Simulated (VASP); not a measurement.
# SrAs4Rh6 (P1) in VASP: notebook

The runs below take SrAs4Rh6 through single point, with PBE.

All numbers are computed with VASP 6.6.1; they aren't measurements. Logs are shortened: lines on timing, memory, paths and dates and some standing lists are left out, and cuts for length are marked.

### 1 The cell of the first run

The typed cell holds 11 atoms: a = 7.210 Å, b = 7.260 Å, c = 3.749 Å, α = 90.16°, β = 92.78°, γ = 120.02°.

### 2 Single point, PBE

INCAR

```
SYSTEM = SrAs4Rh6
PREC     = Accurate       ! precision mode
ENCUT    = 520            ! plane-wave cutoff, eV
EDIFF    = 1E-6           ! SCF threshold, eV
ISMEAR   = -1             ! smearing method
SIGMA    = 0.1            ! smearing width, eV
LREAL    = .FALSE.        ! projectors in reciprocal space
LASPH    = .TRUE.         ! aspherical terms in the spheres
NELM     = 100            ! most SCF steps
ALGO     = Normal         ! electronic algorithm
ISIF     = 2              ! what is computed and relaxed
LWAVE    = .FALSE.        ! write WAVECAR
LCHARG   = .TRUE.         ! write CHGCAR
GGA      = PE             ! functional
LELF     = .TRUE.         ! ELF
LVHAR    = .TRUE.       
NBANDS   = 71             ! bands
```

KPOINTS

```
regular mesh
0
G
  3 3 4
  0 0 0
```

POSCAR

```
SrAs4Rh6
1.0
    7.2075860000     -0.0169400000     -0.1736720000
   -3.6184640000      6.2944250000     -0.0098570000
   -0.0920360000     -0.0591690000      3.7477360000
Sr As Rh
1 4 6
Direct
    0.9903931274      0.9991372911      0.9974392677
    0.8063910488      0.1908057166      0.5039464675
    0.3824109883      0.1924124386      0.5063736321
    0.8178667594      0.6193064880      0.5030941507
    0.3325120003      0.6657600118      1.0023273839
    0.5337529779      0.4703502927      0.0027694560
    0.9329080542      0.4696174654      0.0019681287
    0.5382552078      0.0669954460      0.9981538808
    0.2039277061      0.8006910884      0.4797861815
    0.5857725406      0.7868315968      0.5098022080
    0.1981852517      0.3988270702      0.4972168444
```

Potentials or basis: VASP PAW PBE potentials, release 64 (Sr_sv, As, Rh_pv).

Command:

```
$ cat potpaw_PBE.64/Sr_sv/POTCAR potpaw_PBE.64/As/POTCAR potpaw_PBE.64/Rh_pv/POTCAR > POTCAR
$ mpirun -np 1 vasp_std > vasp.out
```

OUTCAR:

```text
SYSTEM = SrAs4Rh6
   PREC = Accurate
   ENCUT = 520
   EDIFF = 1E-6
   ISMEAR = -1
   LREAL = .FALSE.
   LASPH = .TRUE.
   NELM = 100
   ISIF = 2
   GGA = PE

 ion  position               nearest neighbor table
   1  0.990  0.999  0.997-   2 2.96   4 2.98   3 3.02  10 3.03   2 3.06  11 3.09   4 3.09   9 3.11
                             3 3.15  11 3.18  10 3.26   9 3.27   8 3.53   6 3.60   7 3.64   7 3.66
   2  0.806  0.191  0.504-  11 2.45   8 2.46   7 2.53  10 2.54   8 2.57   7 2.61   1 2.96   1 3.06

   3  0.382  0.192  0.506-  11 2.45   9 2.47   6 2.51   8 2.51   6 2.62   8 2.64   1 3.02   1 3.15

   4  0.818  0.619  0.503-   9 2.42   7 2.48   6 2.51  10 2.51   7 2.54   6 2.65   1 2.98   1 3.09

   5  0.333  0.666  0.002-  10 2.40   9 2.47   6 2.49  11 2.49   7 2.49  10 2.50   8 2.52   9 2.53
                            11 2.54
   6  0.534  0.470  0.003-   5 2.49   4 2.51   3 2.51   3 2.62   4 2.65  11 2.83  10 2.84  10 2.84
                             7 2.88   8 2.94  11 2.96   1 3.60   1 3.69
   7  0.933  0.470  0.002-   4 2.48   5 2.49   2 2.53   4 2.54   2 2.61   9 2.78  11 2.83   6 2.88
                             8 2.88  11 2.97   9 3.02   1 3.64   1 3.66
   8  0.538  0.067  0.998-   2 2.46   3 2.51   5 2.52   2 2.57   3 2.64   9 2.86   7 2.88  10 2.89
                             9 2.93  10 2.93   6 2.94   1 3.53   1 3.73
   9  0.204  0.801  0.480-   4 2.42   3 2.47   5 2.47   5 2.53   7 2.78  10 2.80   8 2.86  11 2.90
                             8 2.93   7 3.02   1 3.11   1 3.27
  10  0.586  0.787  0.510-   5 2.40   5 2.50   4 2.51   2 2.54   9 2.80  11 2.80   6 2.84   6 2.84
                             8 2.89   8 2.93   1 3.03   1 3.26
  11  0.198  0.399  0.497-   3 2.45   2 2.45   5 2.49   5 2.54  10 2.80   6 2.83   7 2.83   9 2.90
                             6 2.96   7 2.97   1 3.09   1 3.18

  LATTYP: Found a triclinic cell.
 ALAT       =     7.2334153448
 B/A-ratio  =     1.0037282398
 C/A-ratio  =     0.5183350683
 COS(alpha) =     0.0028046600
 COS(beta)  =     0.0512372604
 COS(gamma) =     0.5051254474

  Lattice vectors:

 A1 = (  -3.5891220000,  -6.2774850000,   0.1835290000)
 A2 = (   3.6184640000,  -6.2944250000,   0.0098570000)
 A3 = (  -0.0920360000,  -0.0591690000,   3.7477360000)

Analysis of symmetry for initial positions (statically):
=====================================================================
 Subroutine PRICEL returns:
 Original cell was already a primitive cell.

 Routine SETGRP: Setting up the symmetry group for a
 triclinic supercell.

 Subroutine GETGRP returns: Found  1 space group operations
[... 139 lines left out ...]
   PSTRESS=    0.0 pullay stress
   NELECT =     120.0000    total number of electrons
   NUPDOWN=      -1.0000    fix difference up-down
   EMIN   =  10.00;   EMAX   =-10.00  energy-range for DOS
   EFERMI =   0.00;   METHOD = LEGACY
   ISMEAR =    -1;   SIGMA  =   0.10  broadening in eV -4-tet -1-fermi 0-gaus
   EFERMI_NEDOS =   21; number of points for ismear=-14 and -15
   IALGO  =     38    algorithm
   IMIX   =      4    mixing-type and parameters
     AMIX     =   0.40;   BMIX     =  1.00
     AMIX_MAG =   1.60;   BMIX_MAG =  1.00
  volume/ion in A,a.u.               =      15.42       104.08
  Fermi-wavevector in a.u.,A,eV,Ry     =   1.458637  2.756424 28.948042  2.127621
  Thomas-Fermi vector in A             =   2.575298
   LORBIT       =      0    0 simple, 1 ext, 2 COOP (PROOUT), +10 PAW based schemes
   GGA     = PE    functional components
   LHFCALC =     F    Hartree Fock is set to
   AEXX    =    0.0000 exact exchange contribution
   IVDW    =     0    specifies the selected vdW correction
   LEPSILON=     F    determine dielectric tensor
   LRPA    =     F    only Hartree local field effects (RPA)
 non-spin polarized calculation
  energy-cutoff  :      520.00
  volume of cell :      169.65
 maximum number of plane-waves:      4592
 NGX is ok and might be reduce to    54
   NGX = 27   NGY = 27   NGZ = 13

 number of electron     120.0000000 magnetization

 Free energy of the ion-electron system (eV)
  ---------------------------------------------------
  ext. energy  EPLUGINS =         0.00000000
  ---------------------------------------------------
  free energy    TOTEN  =       -70.15365464 eV

  energy without entropy =      -69.99425841  energy(sigma->0) =      -70.07395652

 E-fermi :   9.7831     XC(G=0): -12.5152

 val. band max:        9.7754425313   @ k =  -0.3333   0.3333  -0.0000
 cond. band min:       9.7848990794   @ k =   0.3333  -0.0000   0.0000
 fundamental gap:      0.0094565481
 Fermi energy:         9.7831109711

 k-point     1 :       0.0000    0.0000    0.0000
  band No.  band energies     occupation
      1     -36.9382      2.00000
      2     -36.9250      2.00000
      3     -36.8931      2.00000
      4     -36.8603      2.00000
      5     -36.8542      2.00000
      6     -36.8300      2.00000
[... 1395 lines left out ...]
     70      14.4361      0.00000
     71      14.6297      0.00000

------------------------ aborting loop because EDIFF is reached ----------------------------------------

  FORCE on cell =-STRESS in cart. coord.  units (eV):
  Direction    XX          YY          ZZ          XY          YZ          ZX
  --------------------------------------------------------------------------------------
  -------------------------------------------------------------------------------------
  Total       10.5246710      8.5269671     13.4781463      0.7208138      3.1520125      4.3764075
  in kB       99.3927680     80.5268752    127.2847648      6.8072132     29.7669402     41.3298675
  external PRESSURE =     102.4014694 kB  Pullay stress =       0.0000000 kB

 VOLUME and BASIS-vectors are now :
 -----------------------------------------------------------------------------
  energy-cutoff  :      520.00
  volume of cell :      169.65
      direct lattice vectors                 reciprocal lattice vectors
     7.207586000 -0.016940000 -0.173672000     0.139043276  0.079938864  0.004676661
    -3.618464000  6.294425000 -0.009857000     0.000434783  0.159124640  0.002522926
    -0.092036000 -0.059169000  3.747736000     0.006444480  0.004122925  0.267051114

 POSITION                                       TOTAL-FORCE (eV/Angst)
 -----------------------------------------------------------------------------------
      3.43120      6.21320      3.55629         0.288240     -0.024885      0.202215
      5.07533      1.15753      1.74673        -0.034408     -0.153528     -0.124076
      2.01342      1.17469      1.82944         0.030422      0.023075     -0.230268
      3.60760      3.85456      1.73732        -0.656647     -0.080091     -0.184352
     -0.01263      4.18481     -0.05559        -0.141002     -0.083219     -0.444159
      2.14487      2.95138     -0.08696         0.506435     -0.581175      0.215451
      5.02454      2.94005     -0.15927        -0.197135     -0.339276     -0.337569
      3.54523      0.35352      3.64668        -0.186338      0.282516      0.144314
     -1.47160      5.00805      1.75480        -0.086697      0.328973      0.604021
      1.32796      4.91257      1.80112         0.616929      0.706885      0.106157
     -0.06047      2.47761      1.82509        -0.139799     -0.079275      0.048267
 -----------------------------------------------------------------------------------
    total drift:                                0.000154      0.000714      0.000310

  FREE ENERGIE OF THE ION-ELECTRON SYSTEM (eV)
  ---------------------------------------------------
  free  energy   TOTEN  =       -70.1536546380 eV

  energy  without entropy=      -69.9942584053  energy(sigma->0) =      -70.07395652
```

OSZICAR:

```text
N       E                     dE             d eps       ncg     rms          rms(c)
DAV:   1     0.139007847967E+04    0.13901E+04   -0.69925E+04  2786   0.179E+03
DAV:   2     0.100827704759E+00   -0.13900E+04   -0.13547E+04  2847   0.530E+02
DAV:   3    -0.700121719283E+02   -0.70113E+02   -0.68142E+02  3170   0.113E+02
DAV:   4    -0.724650862279E+02   -0.24529E+01   -0.24412E+01  3988   0.173E+01
DAV:   5    -0.725182757826E+02   -0.53190E-01   -0.53155E-01  3442   0.229E+00    0.412E+01
DAV:   6    -0.710013246811E+02    0.15170E+01   -0.17624E+01  3086   0.219E+01    0.168E+01
DAV:   7    -0.712396527248E+02   -0.23833E+00   -0.10229E+01  3009   0.211E+01    0.139E+01
DAV:   8    -0.705404202367E+02    0.69923E+00   -0.67101E+00  3057   0.166E+01    0.760E+00
DAV:   9    -0.701558535633E+02    0.38457E+00   -0.12488E+00  3060   0.705E+00    0.114E+00
DAV:  10    -0.701615993168E+02   -0.57458E-02   -0.13234E-01  3078   0.274E+00    0.936E-01
DAV:  11    -0.701537481570E+02    0.78512E-02   -0.44654E-02  3177   0.185E+00    0.438E-01
DAV:  12    -0.701537504536E+02   -0.22966E-05   -0.54038E-03  3500   0.517E-01    0.229E-01
DAV:  13    -0.701539287564E+02   -0.17830E-03   -0.23235E-03  3254   0.471E-01    0.160E-01
DAV:  14    -0.701536547313E+02    0.27403E-03   -0.94200E-04  3134   0.317E-01    0.414E-02
DAV:  15    -0.701536661888E+02   -0.11457E-04   -0.14292E-04  3358   0.937E-02    0.302E-02
DAV:  16    -0.701536560392E+02    0.10150E-04   -0.55822E-05  3111   0.687E-02    0.843E-03
DAV:  17    -0.701536547581E+02    0.12811E-05   -0.46276E-06  2629   0.151E-02    0.408E-03
DAV:  18    -0.701536546380E+02    0.12014E-06   -0.80145E-07  1713   0.836E-03
   1 F= -.70153655E+02 E0= -.70073957E+02  d E =-.159396E+00
```

It took 3.2 min on 1 thread of AMD EPYC 9R45 (Zen 5), shared host; peak memory 0.35 GiB.

What came out:

```
Free energy            : -70.1537 eV
Pressure               : 10.2 GPa
Largest force          : 0.944 eV/Å
Band gap on the k mesh : zero (band 60 reaches 9.87 eV, above the bottom of band 61 at 9.14 eV)
```

Forces on the atoms (eV/Å):
```
Sr   0.288 -0.025  0.202
As  -0.034 -0.154 -0.124
As   0.030  0.023 -0.230
As  -0.657 -0.080 -0.184
As  -0.141 -0.083 -0.444
Rh   0.506 -0.581  0.215
Rh  -0.197 -0.339 -0.338
Rh  -0.186  0.283  0.144
Rh  -0.087  0.329  0.604
Rh   0.617  0.707  0.106
Rh  -0.140 -0.079  0.048
```

Stress tensor (GPa, compression positive):
```
 9.94  0.68  4.13
 0.68  8.05  2.98
 4.13  2.98 12.73
```

Levels at points of the mesh, in eV from the Fermi level:
| k point | band 58 | band 59 | band 60 | band 61 | band 62 | band 63 |
| --- | --- | --- | --- | --- | --- | --- |
| (0.00, 0.00, 0.00) | -0.82 | -0.79 | -0.63 | 0.89 | 0.97 | 1.49 |
| (0.00, 0.00, 0.50) | -1.29 | -1.13 | -0.85 | -0.64 | -0.30 | 0.76 |

Caveat: the k points lie up to 0.42 Å⁻¹ apart.

### 3 Single point, PBE

INCAR

```
SYSTEM = SrAs4Rh6
ALGO = Normal ; EDIFF = 1E-6
ENCUT = 520 ; GGA = PE
ISIF = 2 ; ISMEAR = -1
LASPH = .True. ; LCHARG = .True.
LELF = .True. ; LREAL = .False.
LVHAR = .True. ; LWAVE = .False.
NBANDS = 71 ; NELM = 100
PREC = Accurate ; SIGMA = 0.1
```

KPOINTS

```
k-points
0
Gamma
  3 3 4
  0 0 0
```

POSCAR

```
SrAs4Rh6
1.0
    7.2075860000     -0.0169400000     -0.1736720000
   -3.6184640000      6.2944250000     -0.0098570000
   -0.0920360000     -0.0591690000      3.7477360000
Sr As Rh
1 4 6
Direct
    0.9898524856      0.9983400736      0.9979823283
    0.8072648822      0.1910677666      0.5042616827
    0.3858825361      0.1955910358      0.5139558743
    0.8145024959      0.6175496636      0.5029723184
    0.3325125112      0.6655260479      1.0040905237
    0.5336458101      0.4699256750      0.0003034879
    0.9303087065      0.4677128383     -0.0031950439
    0.5396478064      0.0672289388      1.0000486666
    0.2059478291      0.8027625427      0.4789139901
    0.5883544280      0.7883267142      0.5103796603
    0.1946424759      0.3969793159      0.4958388139
```

Potentials or basis: VASP PAW PBE potentials, release 64 (Sr_sv, As, Rh_pv).

Command:

```
$ cat potpaw_PBE.64/Sr_sv/POTCAR potpaw_PBE.64/As/POTCAR potpaw_PBE.64/Rh_pv/POTCAR > POTCAR
$ mpirun -np 1 vasp_std > vasp.out
```

OUTCAR:

```text
SYSTEM = SrAs4Rh6
   EDIFF = 1E-6
   ENCUT = 520
   GGA = PE
   ISIF = 2
   ISMEAR = -1
   LASPH = .True.
   LREAL = .False.
   NELM = 100
   PREC = Accurate

 ion  position               nearest neighbor table
   1  0.990  0.998  0.998-   2 2.96   4 2.99  10 3.02   3 3.05   2 3.06  11 3.08   4 3.10   9 3.11
                             3 3.15  11 3.18  10 3.25   9 3.27   8 3.52   6 3.59   7 3.64   7 3.66
   2  0.807  0.191  0.504-  11 2.42   8 2.45   7 2.50  10 2.54   8 2.57   7 2.62   1 2.96   1 3.06

   3  0.386  0.196  0.514-  11 2.46   6 2.47   9 2.47   8 2.50   6 2.63   8 2.65   1 3.05   1 3.15

   4  0.815  0.618  0.503-   9 2.45   7 2.47  10 2.49   6 2.50   7 2.56   6 2.63   1 2.99   1 3.10

   5  0.333  0.666  0.004-  10 2.41   9 2.46   6 2.49  11 2.51   7 2.51  10 2.51   8 2.53  11 2.54
                             9 2.54
   6  0.534  0.470  0.000-   3 2.47   5 2.49   4 2.50   3 2.63   4 2.63  10 2.84  11 2.84  10 2.85
                             7 2.87   8 2.95  11 2.98   1 3.59   1 3.70
   7  0.930  0.468  0.997-   4 2.47   2 2.50   5 2.51   4 2.56   2 2.62   9 2.81  11 2.83   8 2.86
                             6 2.87  11 2.96   9 3.03   1 3.64   1 3.66
   8  0.540  0.067  0.000-   2 2.45   3 2.50   5 2.53   2 2.57   3 2.65   9 2.86   7 2.86  10 2.89
                             9 2.92  10 2.92   6 2.95   1 3.52   1 3.74
   9  0.206  0.803  0.479-   4 2.45   5 2.46   3 2.47   5 2.54  10 2.81   7 2.81   8 2.86  11 2.91
                             8 2.92   7 3.03   1 3.11   1 3.27
  10  0.588  0.788  0.510-   5 2.41   4 2.49   5 2.51   2 2.54   9 2.81  11 2.84   6 2.84   6 2.85
                             8 2.89   8 2.92   1 3.02   1 3.25
  11  0.195  0.397  0.496-   2 2.42   3 2.46   5 2.51   5 2.54   7 2.83  10 2.84   6 2.84   9 2.91
                             7 2.96   6 2.98   1 3.08   1 3.18

  LATTYP: Found a triclinic cell.
 ALAT       =     7.2334153448
 B/A-ratio  =     1.0037282398
 C/A-ratio  =     0.5183350683
 COS(alpha) =     0.0028046600
 COS(beta)  =     0.0512372604
 COS(gamma) =     0.5051254474

  Lattice vectors:

 A1 = (  -3.5891220000,  -6.2774850000,   0.1835290000)
[... 170 lines left out ...]
   LEPSILON=     F    determine dielectric tensor
   LRPA    =     F    only Hartree local field effects (RPA)
 non-spin polarized calculation
  energy-cutoff  :      520.00
  volume of cell :      169.65
 maximum number of plane-waves:      4592
 NGX is ok and might be reduce to    54
   NGX = 27   NGY = 27   NGZ = 13

 number of electron     119.9999996 magnetization

 Free energy of the ion-electron system (eV)
  ---------------------------------------------------
  ext. energy  EPLUGINS =         0.00000000
  ---------------------------------------------------
  free energy    TOTEN  =       -70.16317218 eV

  energy without entropy =      -70.00438751  energy(sigma->0) =      -70.08377985

 E-fermi :   9.7823     XC(G=0): -12.5152

 val. band max:        9.7548370799   @ k =  -0.3333   0.3333  -0.0000
 cond. band min:       9.7849801034   @ k =   0.3333  -0.0000   0.0000
 fundamental gap:      0.0301430235
 Fermi energy:         9.7823002393

 k-point     1 :       0.0000    0.0000    0.0000
  band No.  band energies     occupation
      1     -36.9375      2.00000
      2     -36.9269      2.00000
      3     -36.8959      2.00000
      4     -36.8832      2.00000
      5     -36.8543      2.00000
      6     -36.8431      2.00000
[... 1395 lines left out ...]
     70      14.4041      0.00000
     71      14.6497      0.00000

------------------------ aborting loop because EDIFF is reached ----------------------------------------

  FORCE on cell =-STRESS in cart. coord.  units (eV):
  Direction    XX          YY          ZZ          XY          YZ          ZX
  --------------------------------------------------------------------------------------
  -------------------------------------------------------------------------------------
  Total       10.4324351      8.5536353     13.3658828      0.6497156      3.0464463      4.3192678
  in kB       98.5217116     80.7787238    126.2245720      6.1357767     28.7699947     40.7902520
  external PRESSURE =     101.8416691 kB  Pullay stress =       0.0000000 kB

 VOLUME and BASIS-vectors are now :
 -----------------------------------------------------------------------------
  energy-cutoff  :      520.00
  volume of cell :      169.65
      direct lattice vectors                 reciprocal lattice vectors
     7.207586000 -0.016940000 -0.173672000     0.139043276  0.079938864  0.004676661
    -3.618464000  6.294425000 -0.009857000     0.000434783  0.159124640  0.002522926
    -0.092036000 -0.059169000  3.747736000     0.006444480  0.004122925  0.267051114

 POSITION                                       TOTAL-FORCE (eV/Angst)
 -----------------------------------------------------------------------------------
      3.43014      6.20816      3.55842         0.413119     -0.012561      0.259075
      5.08065      1.15915      1.74776        -0.122417     -0.248038     -0.172143
      2.02624      1.19419      1.85723        -0.167900     -0.239681     -0.538681
      3.58972      3.84356      1.73746        -0.311828      0.120956     -0.274920
     -0.01195      4.18323     -0.04898        -0.209039     -0.075432     -0.546466
      2.14586      2.94885     -0.09617         0.372382     -0.498937      0.394538
      4.92114      2.86924      3.56958        -0.060217     -0.107011     -0.125363
      3.64629      0.41402     -0.09420        -0.213171      0.229300      0.195506
     -1.46446      5.02110      1.75116        -0.221578      0.114836      0.617988
      1.34111      4.92190      1.80282         0.400112      0.547867      0.087866
     -0.07919      2.46612      1.82056         0.120536      0.168700      0.102601
 -----------------------------------------------------------------------------------
    total drift:                               -0.000001      0.000466      0.000244

  FREE ENERGIE OF THE ION-ELECTRON SYSTEM (eV)
  ---------------------------------------------------
  free  energy   TOTEN  =       -70.1631721850 eV

  energy  without entropy=      -70.0043875073  energy(sigma->0) =      -70.08377985
```

Run time: 3.4 min. Hardware: 1 thread of AMD EPYC 9R45 (Zen 5), shared host; peak memory 0.35 GiB.

What came out:

```yaml
Free_energy: -70.1632 eV
Pressure: 10.2 GPa
Largest_force: 0.737 eV/Å
Band_gap_on_the_k_mesh: zero (band 60 reaches 9.86 eV, above the bottom of band 61 at 9.15 eV)
```

Forces in eV/Å, atoms in the order of the input:
```
Sr   0.413 -0.013  0.259
As  -0.122 -0.248 -0.172
As  -0.168 -0.240 -0.539
As  -0.312  0.121 -0.275
As  -0.209 -0.075 -0.546
Rh   0.372 -0.499  0.395
Rh  -0.060 -0.107 -0.125
Rh  -0.213  0.229  0.196
Rh  -0.222  0.115  0.618
Rh   0.400  0.548  0.088
Rh   0.121  0.169  0.103
```

Stress tensor (GPa, compression positive):
```
 9.85  0.61  4.08
 0.61  8.08  2.88
 4.08  2.88 12.62
```

Caveat: the k points lie up to 0.42 Å⁻¹ apart.

(Part 1 of 2 ends here.)
